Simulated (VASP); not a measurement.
# How SCF threshold and SCF solver change a VASP run on ScB2

Aim: find what the SCF threshold and SCF solver change for ScB2, and what they cost. The atoms are off their equilibrium sites, so that forces can be compared too. The series runs use LDA. The SCF threshold tried: EDIFF = 0.01; EDIFF = 0.001; EDIFF = 1E-04; EDIFF = 1E-05; EDIFF = 1E-06; EDIFF = 1E-08. The SCF solver tried: ALGO = Normal; ALGO = Fast; ALGO = VeryFast; ALGO = All; ALGO = Damped; AMIX = 0.1, BMIX = 0.01; AMIX = 0.8; IMIX = 1, AMIX = 0.2. The atoms of the start are displaced at random from the sites of a P6/mmm cell.

Main program and level: VASP 6.6.1; LDA; plane waves and PAW (Sc_sv, B).

## 1. Starting point

It takes space group P1 (No. 1, triclinic). The conventional cell has a = 3.150 Å, b = 3.150 Å, c = 3.520 Å, α = 90.00°, β = 90.00°, γ = 120.00°. Nearest to Sc lie 12 B at 2.42 to 2.60 Å. B has 3 B at 1.73 to 1.95 Å and 6 Sc at 2.42 to 2.60 Å nearest. Nearest to B lie 3 B at 1.73 to 1.95 Å and 6 Sc at 2.51 to 2.56 Å. Farther neighbours are not listed.

Structure file:

```cif
data_structure
_symmetry_space_group_name_H-M 'P1'
_symmetry_Int_Tables_number 1
_cell_length_a 3.1500
_cell_length_b 3.1500
_cell_length_c 3.5200
_cell_angle_alpha 90.000
_cell_angle_beta 90.000
_cell_angle_gamma 120.000
_cell_volume 30.25
loop_
_atom_site_label
_atom_site_type_symbol
_atom_site_symmetry_multiplicity
_atom_site_Wyckoff_symbol
_atom_site_fract_x
_atom_site_fract_y
_atom_site_fract_z
_atom_site_occupancy
Sc1 Sc 1 a 0.01473 0.00754 0.99273 1
B1 B 1 a 0.63680 0.31456 0.50063 1
B2 B 1 a 0.35289 0.68065 0.48738 1
```

## 2. SCF threshold: EDIFF = 0.01

EDIFF stops the electronic loop; forces need it tighter than energies do. LDA, the lowest rung, knows the local density alone.

The input, INCAR:

```
SYSTEM = ScB2
PREC = Accurate
ENCUT = 420
EDIFF = 0.01
NELM = 100
ISMEAR = -1
SIGMA = 0.05
LREAL = .FALSE.
ALGO = Normal
GGA = CA
NBANDS = 14
LASPH = .TRUE.
LORBIT = 11
LWAVE = .FALSE.
LCHARG = .FALSE.
KPAR = 4
ISIF = 2
```

The input, POSCAR:

```
ScB2
1.0
    3.1500000000      0.0000000000      0.0000000000
   -1.5750000000      2.7279800219      0.0000000000
    0.0000000000      0.0000000000      3.5200000000
Sc B
1 2
Direct
    0.0075380000     -0.0071900000     -0.0072680000
    0.3145570000      0.6777540000      0.5006310000
    0.6806540000      0.3277610000      0.4873760000
```

The input, KPOINTS:

```
Automatic mesh
0
Gamma
10 10 8
0 0 0
```

PAW data sets: Sc_sv and B (PBE family, release 64).

Run with:

```sh
mpirun -np 4 vasp_std
```

What it wrote:

```text
[banner, memory and clock lines left out]
running    4 mpi-ranks, on    1 nodes
 distrk:  each k-point on    1 cores,    4 groups
 distr:  one band on    1 cores,    1 groups

 POSCAR found type information on POSCAR ScB
 POSCAR found :  2 types and       3 ions
|                                                                             |
|               ----> ADVICE to this user running VASP <----                  |
|                                                                             |
|     You enforced a specific xc type in the INCAR file but a different       |
|     [... a line on the potential file left out ...]
|     I HOPE YOU KNOW WHAT YOU ARE DOING!                                     |
|                                                                             |

 LDA part: xc-table for (Slater(with rela. corr.)+CA(PZ))
 , standard interpolation
 POSCAR, INCAR and KPOINTS ok, starting setup
 FFT: planning ... GRIDC
 FFT: planning ... GRID_SOFT
 FFT: planning ... GRID
 WAVECAR not read
 entering main loop
       N       E                     dE             d eps       ncg     rms          rms(c)
DAV:   1     0.931551952998E+02    0.93155E+02   -0.66006E+03 11464   0.103E+03
DAV:   2    -0.221515991116E+02   -0.11531E+03   -0.11093E+03 11432   0.337E+02
DAV:   3    -0.275930203305E+02   -0.54414E+01   -0.51741E+01 18028   0.693E+01
DAV:   4    -0.276826820809E+02   -0.89662E-01   -0.89564E-01 14542   0.775E+00
DAV:   5    -0.276840923224E+02   -0.14102E-02   -0.14095E-02 13940   0.850E-01    0.121E+01
DAV:   6    -0.241177247096E+02    0.35664E+01   -0.88751E+00 19176   0.348E+01    0.431E+00
DAV:   7    -0.240700846656E+02    0.47640E-01   -0.75456E-01 17388   0.648E+00    0.230E+00
DAV:   8    -0.240662934978E+02    0.37912E-02   -0.15892E-01 18080   0.582E+00    0.923E-01
DAV:   9    -0.240514721362E+02    0.14821E-01   -0.79475E-02 17476   0.406E+00    0.228E-01
DAV:  10    -0.240495847376E+02    0.18874E-02   -0.46153E-03  6124   0.117E+00
   1 F= -.24049585E+02 E0= -.24045722E+02  d E =-.772643E-02
```

Run time: 13 s. Hardware: 4 MPI ranks of AMD EPYC 9R45, shared host; peak memory 0.81 GiB.

The logs omit lines about the potential files and the build; timing stands in the text.

Parts of OUTCAR (step 2):

```text
ion  position               nearest neighbor table
   1  0.008  0.993  0.993-   2 2.42   2 2.47   3 2.51   3 2.51   3 2.53   3 2.53   3 2.54   2 2.55
                             3 2.56   2 2.57   2 2.59   2 2.60
   2  0.315  0.678  0.501-   3 1.73   3 1.78   3 1.95   1 2.42   1 2.47   1 2.55   1 2.57   1 2.59
                             1 2.60
   3  0.681  0.328  0.487-   2 1.73   2 1.78   2 1.95   1 2.51   1 2.51   1 2.53   1 2.53   1 2.54
                             1 2.56

  LATTYP: Found a hexagonal cell.
 ALAT       =     3.1500000000
 C/A-ratio  =     1.1174603175

 Subroutine GETGRP returns: Found  1 space group operations
 (whereof  1 operations were pure point group operations)

The static configuration has the point symmetry C_1 .

 Found    404 irreducible k-points:

   k-points           NKPTS =    404   k-points in BZ     NKDIM =    404   number of bands    NBANDS=     14

   dimension x,y,z NGX =    24 NGY =   24 NGZ =   24
   dimension x,y,z NGXF=    48 NGYF=   48 NGZF=   48

   ENCUT  =  420.0 eV  30.87 Ry    5.56 a.u.   5.26  5.26  5.88*2*pi/ulx,y,z

   NELECT =      17.0000    total number of electrons

 k-points in reciprocal lattice and weights: Automatic mesh
   0.00000000  0.00000000  0.00000000       0.001
   0.10000000  0.00000000  0.00000000       0.003
   0.00000000  0.10000000  0.00000000       0.003
  -0.10000000  0.10000000  0.00000000       0.003
   0.20000000  0.00000000  0.00000000       0.003
   0.00000000  0.20000000  0.00000000       0.003
  -0.20000000  0.20000000  0.00000000       0.003
   0.30000000  0.00000000  0.00000000       0.003
   0.00000000  0.30000000  0.00000000       0.003
[...]
-0.30000000 -0.40000000  0.50000000       0.003
   0.40000000  0.30000000  0.50000000       0.003

 average (electrostatic) potential at core
       1 -43.3672       2 -25.5721       3 -25.5732

 E-fermi :   5.7273

 k-point     1 :       0.0000    0.0000    0.0000
  band No.  band energies     occupation
    ...
      5      -5.7559      2.00000
      6       4.1559      2.00000
      7       4.1979      2.00000
      8       5.1593      1.99998
      9       5.4687      1.98872
     10       9.6644      0.00000
     11       9.7989      0.00000
     12      10.1973      0.00000
     13      10.7165      0.00000
     14      11.1712      0.00000

 k-point     2 :       0.1000    0.0000    0.0000
  band No.  band energies     occupation
    ...
      5      -5.5770      2.00000
      6       3.7297      2.00000
      7       4.1099      2.00000
      8       5.1273      1.99999
      9       5.4696      1.98850
     10       9.6004      0.00000
     11       9.6741      0.00000
     12       9.9362      0.00000
     13      10.2601      0.00000
     14      12.0152      0.00000

 k-point     3 :       0.0000    0.1000    0.0000
  band No.  band energies     occupation
    ...
      5      -5.5758      2.00000
      6       3.7779      2.00000
      7       4.0990      2.00000
      8       5.0682      2.00000
      9       5.4642      1.98969
     10       9.6079      0.00000
     11       9.6504      0.00000
     12       9.9464      0.00000
     13      10.3545      0.00000
     14      11.8485      0.00000

  Total       -1.4432133     -1.8347925     -1.4317128     -0.2434897      0.0196361     -0.0265624
  in kB      -76.4445815    -97.1858713    -75.8354183    -12.8972414      1.0400931     -1.4069671
  external PRESSURE =     -83.1552904 kB  Pullay stress =       0.0000000 kB

  energy-cutoff  :      420.00
  volume of cell :       30.25
      direct lattice vectors                 reciprocal lattice vectors
     3.150000000  0.000000000  0.000000000     0.317460317  0.183285800  0.000000000
    -1.575000000  2.727980022  0.000000000     0.000000000  0.366571599  0.000000000
     0.000000000  0.000000000  3.520000000     0.000000000  0.000000000  0.284090909

 POSITION                                       TOTAL-FORCE (eV/Angst)
 -----------------------------------------------------------------------------------
     -1.53993      2.70837      3.49442        -0.450502      0.269102      0.048837
     -0.07661      1.84890      1.76222         1.533143     -0.422610     -0.338872
      1.62784      0.89413      1.71556        -1.082641      0.153507      0.290035
 -----------------------------------------------------------------------------------
    total drift:                                0.000161     -0.000037     -0.000815

  FREE ENERGIE OF THE ION-ELECTRON SYSTEM (eV)
  ---------------------------------------------------
  free  energy   TOTEN  =       -24.0495847376 eV

  energy  without entropy=      -24.0418583113  energy(sigma->0) =      -24.04572152

 total charge
# of ion       s       p       d       tot
------------------------------------------
    1        2.207   6.244   1.256   9.707
    2        0.666   1.229   0.000   1.895
    3        0.665   1.228   0.000   1.893
--------------------------------------------------
tot          3.539   8.701   1.256  13.496

[... 3 further parts left out ...]
```

This run has no spin polarisation. Its electron count is odd, so without a moment it is a metal by construction. The PAW data sets were made with PBE, though LDA sets exist; this is a small mismatch.

Numbers from this step:

```yaml
scf_cycles: 10
electrons: 17
bands: 14
irreducible_k_points: 404
symmetry_operations: 1
free_energy_toten: -24.05 eV
energy_at_zero_smearing: -24.05 eV
fermi_energy: 5.727 eV
pressure: -8.316 GPa
metallic: yes
```

The series starts at -8.0152 eV an atom and -8.32 GPa, after 10 cycles in 13 s.

## 3. SCF threshold: EDIFF = 0.001

INCAR: that of step 2 with these lines changed.

```diff
@@ -3,3 +3,3 @@
 ENCUT = 420
-EDIFF = 0.01
+EDIFF = 0.001
 NELM = 100
```

POSCAR is that of step 2.

KPOINTS is that of step 2.

Run with:

```sh
mpirun -np 4 vasp_std
```

What it wrote:

```text
[banner, memory and clock lines left out]
running    4 mpi-ranks, on    1 nodes
[...]
[... a notice as in an earlier step ...]

 LDA part: xc-table for (Slater(with rela. corr.)+CA(PZ))
 , standard interpolation
 POSCAR, INCAR and KPOINTS ok, starting setup
[...]
entering main loop
       N       E                     dE             d eps       ncg     rms          rms(c)
[... 4 cycles as in an earlier step ...]
DAV:   5    -0.276841220243E+02   -0.14399E-02   -0.14395E-02 15828   0.850E-01    0.121E+01
DAV:   6    -0.241176649745E+02    0.35665E+01   -0.88796E+00 19176   0.348E+01    0.431E+00
DAV:   7    -0.240700826906E+02    0.47582E-01   -0.75441E-01 17388   0.648E+00    0.230E+00
DAV:   8    -0.240662724838E+02    0.38102E-02   -0.15878E-01 18080   0.581E+00    0.922E-01
DAV:   9    -0.240515089384E+02    0.14764E-01   -0.79789E-02 18132   0.406E+00    0.228E-01
DAV:  10    -0.240497988536E+02    0.17101E-02   -0.67380E-03 17792   0.117E+00    0.789E-02
DAV:  11    -0.240497627040E+02    0.36150E-04   -0.19121E-04  6022   0.243E-01
   1 F= -.24049763E+02 E0= -.24045910E+02  d E =-.770456E-02
```

It took 15 s on 4 MPI ranks; peak memory 0.81 GiB; 56 s of CPU time.

From OUTCAR (step 3):

```text
  Total       -1.2865394     -1.6800550     -1.2634782     -0.2458988      0.0199152     -0.0272538
  in kB      -68.1458297    -88.9896848    -66.9243149    -13.0248452      1.0548743     -1.4435874
  external PRESSURE =     -74.6866098 kB  Pullay stress =       0.0000000 kB

 POSITION                                       TOTAL-FORCE (eV/Angst)
 -----------------------------------------------------------------------------------
     -1.53993      2.70837      3.49442        -0.450054      0.268719      0.048232
     -0.07661      1.84890      1.76222         1.521042     -0.419072     -0.339793
      1.62784      0.89413      1.71556        -1.070988      0.150352      0.291561
 -----------------------------------------------------------------------------------
    total drift:                                0.000944     -0.000579     -0.000653

  FREE ENERGIE OF THE ION-ELECTRON SYSTEM (eV)
  ---------------------------------------------------
  free  energy   TOTEN  =       -24.0497627040 eV

  energy  without entropy=      -24.0420581421  energy(sigma->0) =      -24.04591042

[... 2 parts as in an earlier step ...]

[... 1 further part left out ...]
[key lines of the parts left out:]
E-fermi :   5.7230
```

Against the run before the energy moves by -0.06 meV an atom and the pressure by +0.85 GPa, after 11 cycles in 15 s.

## 4. SCF threshold: EDIFF = 1E-04

INCAR: that of step 3 with these lines changed.

```diff
@@ -3,3 +3,3 @@
 ENCUT = 420
-EDIFF = 0.001
+EDIFF = 1E-04
 NELM = 100
```

POSCAR is that of step 3.

KPOINTS is that of step 3.

Run with:

```sh
mpirun -np 4 vasp_std
```

What it wrote:

```text
[... set-up lines as in an earlier step ...]
 entering main loop
       N       E                     dE             d eps       ncg     rms          rms(c)
[... 4 cycles as in an earlier step ...]
DAV:   5    -0.276841229496E+02   -0.14409E-02   -0.14404E-02 16388   0.850E-01    0.121E+01
DAV:   6    -0.241176579880E+02    0.35665E+01   -0.88801E+00 19176   0.348E+01    0.431E+00
DAV:   7    -0.240700826133E+02    0.47575E-01   -0.75441E-01 17388   0.648E+00    0.230E+00
DAV:   8    -0.240662697490E+02    0.38129E-02   -0.15876E-01 18080   0.581E+00    0.922E-01
DAV:   9    -0.240515086874E+02    0.14761E-01   -0.79776E-02 18132   0.406E+00    0.228E-01
DAV:  10    -0.240498023851E+02    0.17063E-02   -0.67719E-03 18488   0.117E+00    0.789E-02
DAV:  11    -0.240497666117E+02    0.35773E-04   -0.20963E-04 11698   0.242E-01
   1 F= -.24049767E+02 E0= -.24045915E+02  d E =-.770316E-02
```

The job ended after 15 s (4 MPI ranks; peak memory 0.8 GiB).

Parts of OUTCAR (step 4):

```text
  Total       -1.2804018     -1.6737629     -1.2568342     -0.2458687      0.0199207     -0.0272238
  in kB      -67.8207304    -88.6564068    -66.5723921    -13.0232521      1.0551637     -1.4419975
  external PRESSURE =     -74.3498431 kB  Pullay stress =       0.0000000 kB

 POSITION                                       TOTAL-FORCE (eV/Angst)
 -----------------------------------------------------------------------------------
     -1.53993      2.70837      3.49442        -0.449869      0.268595      0.048162
     -0.07661      1.84890      1.76222         1.520237     -0.418756     -0.339598
      1.62784      0.89413      1.71556        -1.070368      0.150161      0.291436
 -----------------------------------------------------------------------------------
    total drift:                                0.000651     -0.000432     -0.000623

  FREE ENERGIE OF THE ION-ELECTRON SYSTEM (eV)
  ---------------------------------------------------
  free  energy   TOTEN  =       -24.0497666117 eV

  energy  without entropy=      -24.0420634499  energy(sigma->0) =      -24.04591503

[... 2 parts as in an earlier step ...]

[... 1 further part left out ...]
[key lines of the parts left out:]
E-fermi :   5.7229
```

Against the run before the energy stays within 0.01 meV an atom; the pressure moves by +0.03 GPa, after 11 cycles in 15 s.

## 5. SCF threshold: EDIFF = 1E-05

INCAR: that of step 4 with these lines changed.

```diff
@@ -3,3 +3,3 @@
 ENCUT = 420
-EDIFF = 1E-04
+EDIFF = 1E-05
 NELM = 100
```

POSCAR is that of step 4.

KPOINTS is that of step 4.

Run with:

```sh
mpirun -np 4 vasp_std
```

What it wrote:

```text
[... set-up lines as in an earlier step ...]
 entering main loop
       N       E                     dE             d eps       ncg     rms          rms(c)
[... 10 cycles as in an earlier step ...]
DAV:  11    -0.240497714727E+02    0.30912E-04   -0.25825E-04 18318   0.242E-01    0.135E-02
DAV:  12    -0.240497707236E+02    0.74917E-06   -0.46766E-06  7498   0.331E-02
   1 F= -.24049771E+02 E0= -.24045918E+02  d E =-.770501E-02
```

Wall time 16 s (4 MPI ranks); peak memory 0.8 GiB.

Parts of OUTCAR (step 5):

```text
  Total       -1.2920903     -1.6877314     -1.2796993     -0.2486847      0.0199002     -0.0273003
  in kB      -68.4398485    -89.3962934    -67.7835209    -13.1724107      1.0540775     -1.4460505
  external PRESSURE =     -75.2065542 kB  Pullay stress =       0.0000000 kB

 POSITION                                       TOTAL-FORCE (eV/Angst)
 -----------------------------------------------------------------------------------
     -1.53993      2.70837      3.49442        -0.449192      0.268140      0.047882
     -0.07661      1.84890      1.76222         1.515578     -0.417503     -0.339050
      1.62784      0.89413      1.71556        -1.066385      0.149363      0.291169
 -----------------------------------------------------------------------------------
    total drift:                               -0.000201      0.000139     -0.000102

  FREE ENERGIE OF THE ION-ELECTRON SYSTEM (eV)
  ---------------------------------------------------
  free  energy   TOTEN  =       -24.0497707236 eV

  energy  without entropy=      -24.0420657141  energy(sigma->0) =      -24.04591822

[... 2 parts as in an earlier step ...]

[... 1 further part left out ...]
[key lines of the parts left out:]
E-fermi :   5.7234
```

Against the run before the energy stays within 0.01 meV an atom; the pressure moves by -0.09 GPa, after 12 cycles in 16 s.

## 6. SCF threshold: EDIFF = 1E-06

INCAR: that of step 5 with these lines changed.

```diff
@@ -3,3 +3,3 @@
 ENCUT = 420
-EDIFF = 1E-05
+EDIFF = 1E-06
 NELM = 100
```

POSCAR is that of step 5.

KPOINTS is that of step 5.

Run with:

```sh
mpirun -np 4 vasp_std
```

What it wrote:

```text
[... set-up lines as in an earlier step ...]
 entering main loop
       N       E                     dE             d eps       ncg     rms          rms(c)
[... 11 cycles as in an earlier step ...]
DAV:  12    -0.240497708688E+02    0.60391E-06   -0.61294E-06 16604   0.331E-02
   1 F= -.24049771E+02 E0= -.24045918E+02  d E =-.770501E-02
```

Elapsed: 17 s, on 4 MPI ranks; peak memory 0.81 GiB.

Parts of OUTCAR (step 6):

```text
  Total       -1.2912395     -1.6865568     -1.2774954     -0.2483472      0.0198996     -0.0272877
  in kB      -68.3947834    -89.3340761    -67.6667838    -13.1545320      1.0540506     -1.4453859
  external PRESSURE =     -75.1318811 kB  Pullay stress =       0.0000000 kB

 POSITION                                       TOTAL-FORCE (eV/Angst)
 -----------------------------------------------------------------------------------
     -1.53993      2.70837      3.49442        -0.449169      0.268129      0.047944
     -0.07661      1.84890      1.76222         1.515963     -0.417577     -0.339122
      1.62784      0.89413      1.71556        -1.066793      0.149448      0.291178
 -----------------------------------------------------------------------------------
    total drift:                               -0.000002      0.000003     -0.000206

  FREE ENERGIE OF THE ION-ELECTRON SYSTEM (eV)
  ---------------------------------------------------
  free  energy   TOTEN  =       -24.0497708688 eV

  energy  without entropy=      -24.0420658597  energy(sigma->0) =      -24.04591836

[... 2 parts as in an earlier step ...]

[... 1 further part left out ...]
[key lines of the parts left out:]
E-fermi :   5.7234
```

Against the run before the energy stays within 0.01 meV an atom; the pressure moves by +0.01 GPa, after 12 cycles in 17 s.

[end of part 1 of 3]

[Lines on the potential files, build, host, timing and source positions are cut from VASP's logs without a mark.]

[Logs are printed without paths, hosts, clocks, repeated set-up lines and the standing remarks that a program may print on its own settings, such as how far it seeks lower states.]

[Hosts, paths, dates, database ids (printed as entryN), source tags and the programs' standing remarks are cut or masked in the printed files.]

[A measured line is paired with the nearest computed mode of its activity, which favours agreement.]

[In band tables of VASP the shares of atoms and orbitals are scaled to a sum of 1 inside the atoms' spheres.]
